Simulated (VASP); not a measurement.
# Al2GaSb3 (P3m1) in VASP: further runs, part 3 of 3

VASP 6.6.1. The steps go on from the part before.

### Step 5. Single point, PBEsol

INCAR

```
SYSTEM = Al2GaSb3
PREC = Accurate
ENCUT = 500
EDIFF = 1E-6
ISMEAR = 0
SIGMA = 0.01
LREAL = .FALSE.
LASPH = .TRUE.
NELM = 120
ALGO = Normal
ISIF = 2
LWAVE = .FALSE.
LCHARG = .FALSE.
GGA = PS
NBANDS = 26
GGA_COMPAT = .FALSE.
```

KPOINTS

```
regular mesh
0
G
  6 6 2
  0 0 0
```

POSCAR

```
Al2GaSb3
1.0
    4.3609462395      0.0000000000      0.0000000000
   -2.1804731198      3.7766902280      0.0000000000
    0.0000000000      0.0000000000     10.6609027827
Al Ga Sb
2 1 3
Direct
    0.0000000000      0.0000000000      0.0003723195
    0.6666666667      0.3333333333      0.6656698831
    0.3333333333      0.6666666667      0.3335436608
    0.6666666667      0.3333333333      0.9167231736
    0.3333333333      0.6666666667      0.5827111196
    0.0000000000      0.0000000000      0.2509798434
```

Potentials or basis: VASP PAW PBE potentials, release 64 (Al, Ga_d, Sb).

Command:

```
> cat potpaw_PBE.64/Al/POTCAR potpaw_PBE.64/Ga_d/POTCAR potpaw_PBE.64/Sb/POTCAR > POTCAR
> mpirun -np 1 vasp_std > vasp.out
```

OUTCAR:

```text
SYSTEM = Al2GaSb3
   PREC = Accurate
   ENCUT = 500
   EDIFF = 1E-6
   ISMEAR = 0
   LREAL = .FALSE.
   LASPH = .TRUE.
   NELM = 120
   ISIF = 2
   GGA = PS

 ion  position               nearest neighbor table
   1  0.000  0.000  0.000-   4 2.67   4 2.67   4 2.67   6 2.67
   2  0.667  0.333  0.666-   5 2.67   5 2.67   5 2.67   4 2.68
   3  0.333  0.667  0.334-   5 2.66   6 2.67   6 2.67   6 2.67
   4  0.667  0.333  0.917-   1 2.67   1 2.67   1 2.67   2 2.68
   5  0.333  0.667  0.583-   3 2.66   2 2.67   2 2.67   2 2.67
   6  0.000  0.000  0.251-   3 2.67   3 2.67   3 2.67   1 2.67

  LATTYP: Found a hexagonal cell.
 ALAT       =     4.3609462395
 C/A-ratio  =     2.4446306368

  Lattice vectors:

 A1 = (   4.3609462395,   0.0000000000,   0.0000000000)
 A2 = (  -2.1804731198,   3.7766902280,   0.0000000000)
 A3 = (   0.0000000000,   0.0000000000,  10.6609027827)

Analysis of symmetry for initial positions (statically):
=====================================================================
 Subroutine PRICEL returns:
 Original cell was already a primitive cell.

 Routine SETGRP: Setting up the symmetry group for a
 hexagonal supercell.

 Subroutine GETGRP returns: Found  6 space group operations
 (whereof  6 operations were pure point group operations)
 out of a pool of 24 trial point group operations.

The static configuration has the point symmetry C_3v.

Analysis of symmetry for dynamics (positions and initial velocities):
=====================================================================
 Subroutine PRICEL returns:
 Original cell was already a primitive cell.

 Routine SETGRP: Setting up the symmetry group for a
 hexagonal supercell.

 Subroutine GETGRP returns: Found  6 space group operations
 (whereof  6 operations were pure point group operations)
 out of a pool of 24 trial point group operations.

The dynamic configuration has the point symmetry C_3v.

[... 116 lines left out ...]
  volume/ion in A,a.u.               =      29.26       197.48
  Fermi-wavevector in a.u.,A,eV,Ry     =   0.947122  1.789800 12.204963  0.897039
  Thomas-Fermi vector in A             =   2.075185
   LORBIT       =      0    0 simple, 1 ext, 2 COOP (PROOUT), +10 PAW based schemes
   GGA     = PS    functional components
   LHFCALC =     F    Hartree Fock is set to
   AEXX    =    0.0000 exact exchange contribution
   IVDW    =     0    specifies the selected vdW correction
   LEPSILON=     F    determine dielectric tensor
   LRPA    =     F    only Hartree local field effects (RPA)
 non-spin polarized calculation
 Gauss-broadening in eV      SIGMA  =   0.01
  energy-cutoff  :      500.00
  volume of cell :      175.58
 maximum number of plane-waves:      4498
 NGX is ok and might be reduce to    32
   NGX = 15   NGY = 15   NGZ = 39

 number of electron      34.0000002 magnetization

 Free energy of the ion-electron system (eV)
  ---------------------------------------------------
  ext. energy  EPLUGINS =         0.00000000
  ---------------------------------------------------
  free energy    TOTEN  =       -25.84423752 eV

  energy without entropy =      -25.84423752  energy(sigma->0) =      -25.84423752

 E-fermi :   4.6178     XC(G=0):  -8.8895

 val. band max:        4.5666443158   @ k =   0.0000   0.0000   0.0000
 cond. band min:       5.0249184445   @ k =   0.0000   0.0000   0.0000
 fundamental gap:      0.4582741287
 Fermi energy:         4.6177662527

 k-point     1 :       0.0000    0.0000    0.0000
  band No.  band energies     occupation
      1     -10.2180      2.00000
      2     -10.1965      2.00000
      3     -10.1965      2.00000
      4     -10.1565      2.00000
      5     -10.1565      2.00000
      6      -6.3719      2.00000
[... 395 lines left out ...]
     25      10.0134      0.00000
     26      10.1343      0.00000

------------------------ aborting loop because EDIFF is reached ----------------------------------------

  FORCE on cell =-STRESS in cart. coord.  units (eV):
  Direction    XX          YY          ZZ          XY          YZ          ZX
  --------------------------------------------------------------------------------------
  -------------------------------------------------------------------------------------
  Total       -0.3204753     -0.3204753     -0.3693804      0.0000000      0.0000000      0.0000000
  in kB       -2.9242811     -2.9242811     -3.3705310      0.0000000      0.0000000      0.0000000
  external PRESSURE =      -3.0730311 kB  Pullay stress =       0.0000000 kB

 VOLUME and BASIS-vectors are now :
 -----------------------------------------------------------------------------
  energy-cutoff  :      500.00
  volume of cell :      175.58
      direct lattice vectors                 reciprocal lattice vectors
     4.360946239  0.000000000  0.000000000     0.229308032  0.132391054  0.000000000
    -2.180473120  3.776690228  0.000000000     0.000000000  0.264782108  0.000000000
     0.000000000  0.000000000 10.660902783     0.000000000  0.000000000  0.093800687

 POSITION                                       TOTAL-FORCE (eV/Angst)
 -----------------------------------------------------------------------------------
      0.00000      0.00000      0.00397         0.000000     -0.000000      0.002980
      2.18047      1.25890      7.09664         0.000000     -0.000000      0.006932
     -0.00000      2.51779      3.55588        -0.000000      0.000000     -0.010775
      2.18047      1.25890      9.77310         0.000000     -0.000000     -0.000963
     -0.00000      2.51779      6.21223         0.000000     -0.000000     -0.029757
      0.00000      0.00000      2.67567         0.000000     -0.000000      0.031583
 -----------------------------------------------------------------------------------
    total drift:                               -0.000003      0.000002      0.000239

  FREE ENERGIE OF THE ION-ELECTRON SYSTEM (eV)
  ---------------------------------------------------
  free  energy   TOTEN  =       -25.8442375220 eV

  energy  without entropy=      -25.8442375220  energy(sigma->0) =      -25.84423752
```

OSZICAR:

```text
N       E                     dE             d eps       ncg     rms          rms(c)
DAV:   1     0.179528285560E+03    0.17953E+03   -0.12402E+04   728   0.115E+03
DAV:   2    -0.667272077743E+01   -0.18620E+03   -0.17539E+03   850   0.262E+02
DAV:   3    -0.255648569064E+02   -0.18892E+02   -0.18564E+02   910   0.824E+01
DAV:   4    -0.261681229008E+02   -0.60327E+00   -0.60064E+00   858   0.159E+01
DAV:   5    -0.261894337461E+02   -0.21311E-01   -0.21304E-01  1110   0.278E+00    0.561E+00
DAV:   6    -0.259337296121E+02    0.25570E+00   -0.25210E-01   934   0.467E+00    0.340E+00
DAV:   7    -0.258442986021E+02    0.89431E-01   -0.24974E-01   862   0.241E+00    0.552E-01
DAV:   8    -0.258437708618E+02    0.52774E-03   -0.22706E-02   908   0.142E+00    0.237E-01
DAV:   9    -0.258441993315E+02   -0.42847E-03   -0.32330E-03   896   0.364E-01    0.755E-02
DAV:  10    -0.258441673805E+02    0.31951E-04   -0.20712E-04   950   0.110E-01    0.247E-02
DAV:  11    -0.258442336556E+02   -0.66275E-04   -0.63658E-05   854   0.403E-02    0.159E-02
DAV:  12    -0.258442370490E+02   -0.33934E-05   -0.41400E-06   916   0.985E-03    0.420E-03
DAV:  13    -0.258442375220E+02   -0.47301E-06   -0.12556E-06   600   0.493E-03
   1 F= -.25844238E+02 E0= -.25844238E+02  d E =-.708882E-15
```

stdout:

```text
POSCAR found type information on POSCAR AlGaSb
 POSCAR found :  3 types and       6 ions
 scaLAPACK will be used
 -----------------------------------------------------------------------------
|                                                                             |
|                                                                             |
|     You enforced a specific xc type in the INCAR file but a different       |
|     I HOPE YOU KNOW WHAT YOU ARE DOING!                                     |
|                                                                             |
 -----------------------------------------------------------------------------

 LDA part: xc-table for (Slater+PW92), standard interpolation
 POSCAR, INCAR and KPOINTS ok, starting setup
 FFT: planning ... GRIDC
 FFT: planning ... GRID_SOFT
 FFT: planning ... GRID
 WAVECAR not read
 entering main loop
```

Wall time 54 s (1 thread of Intel Xeon 8481C, shared host); peak memory 0.3 GiB.

What came out:

| Quantity | Value |
| --- | --- |
| Free energy | -25.8442 eV |
| Pressure | -0.3 GPa |
| Largest force | 0.032 eV/Å |
| Band gap on the k mesh | 0.46 eV |

Forces in eV/Å, atoms in the order of the input:
```
Al   0.000  0.000  0.003
Al   0.000  0.000  0.007
Ga   0.000  0.000 -0.011
Sb   0.000  0.000 -0.001
Sb   0.000  0.000 -0.030
Sb   0.000  0.000  0.032
```

Caveat: semilocal functionals underestimate gaps, and a narrow one can read as zero; the PAW data sets were made with another functional, which shifts forces and pressure a little; spin-orbit coupling is left out, which moves the levels of the heavy elements.

### Step 6. Single point, PBEsol

INCAR

```
SYSTEM = Al2GaSb3
ALGO     = Normal         ! electronic algorithm
EDIFF    = 1E-6           ! SCF threshold, eV
ENCUT    = 500            ! plane-wave cutoff, eV
GGA      = PS             ! functional
GGA_COMPAT= .FALSE.      
ISIF     = 2              ! what is computed and relaxed
ISMEAR   = 1              ! smearing method
LASPH    = .TRUE.         ! aspherical terms in the spheres
LCHARG   = .FALSE.        ! write CHGCAR
LREAL    = .FALSE.        ! projectors in reciprocal space
LWAVE    = .FALSE.        ! write WAVECAR
NBANDS   = 26             ! bands
NELM     = 120            ! most SCF steps
PREC     = Accurate       ! precision mode
SIGMA    = 0.2            ! smearing width, eV
```

KPOINTS

```
k-points
0
G
  6 6 2
  0 0 0
```

POSCAR is that of step 5.

Potentials or basis: VASP PAW PBE potentials, release 64 (Al, Ga_d, Sb).

Command:

```
> cat potpaw_PBE.64/Al/POTCAR potpaw_PBE.64/Ga_d/POTCAR potpaw_PBE.64/Sb/POTCAR > POTCAR
> mpirun -np 1 vasp_std > vasp.out
```

Run time: 29 s. Hardware: 1 thread of Intel Xeon 8481C, shared host; peak memory 0.3 GiB.

The run converged. Its results:

```
Free energy            : -25.8437 eV
Pressure               : -0.3 GPa
Largest force          : 0.030 eV/Å
Band gap on the k mesh : 0.46 eV
```

Forces in eV/Å, atoms in the order of the input:
```
Al   0.000  0.000  0.003
Al   0.000  0.000  0.007
Ga   0.000  0.000 -0.010
Sb   0.000  0.000 -0.001
Sb   0.000  0.000 -0.030
Sb   0.000  0.000  0.030
```

Levels at points of the mesh, in eV from the valence-band top:
| k point | band 14 | band 15 | band 16 | band 17 | band 18 | band 19 | band 20 | band 21 |
| --- | --- | --- | --- | --- | --- | --- | --- | --- |
| (0.00, 0.00, 0.00) | -0.77 | 0.00 | 0.00 | 0.00 | 0.46 | 1.34 | 1.39 | 2.97 |
| (0.50, 0.00, 0.00) | -2.29 | -2.21 | -1.45 | -1.38 | 1.13 | 1.16 | 1.92 | 2.05 |
| (0.00, 0.00, 0.50) | -0.42 | -0.42 | -0.25 | -0.25 | 0.73 | 1.51 | 1.83 | 3.39 |
| (0.50, 0.00, 0.50) | -2.07 | -2.03 | -0.98 | -0.97 | 0.88 | 1.39 | 1.50 | 2.73 |

Caveat: semilocal functionals underestimate gaps, and a narrow one can read as zero; the PAW data sets were made with another functional, which shifts forces and pressure a little; spin-orbit coupling is left out, which moves the levels of the heavy elements. A k mesh can miss the band edges.

### Step 7. The runs side by side

```tsv
smearing	gap on the mesh (eV)	pressure (GPa)	largest force (eV/Å)
methfessel-paxton 0.5 eV	0.46	-0.3	0.03
gaussian 0.01 eV	0.46	-0.3	0.03
methfessel-paxton 0.2 eV	0.46	-0.3	0.03
```

Alike in all rows: task single point; level PBEsol; potentials or basis VASP PAW PBE potentials, release 64 (Al, Ga_d, Sb); no spin polarisation; cell as given; k mesh 6 × 6 × 2; cutoff (eV) 500.

Caveats: semilocal functionals underestimate gaps, and a narrow one can read as zero; the PAW data sets were made with another functional, which shifts forces and pressure a little; spin-orbit coupling is left out, which moves the levels of the heavy elements.

Total energies depend on the potentials used, so only differences within one code and one set of settings carry meaning.
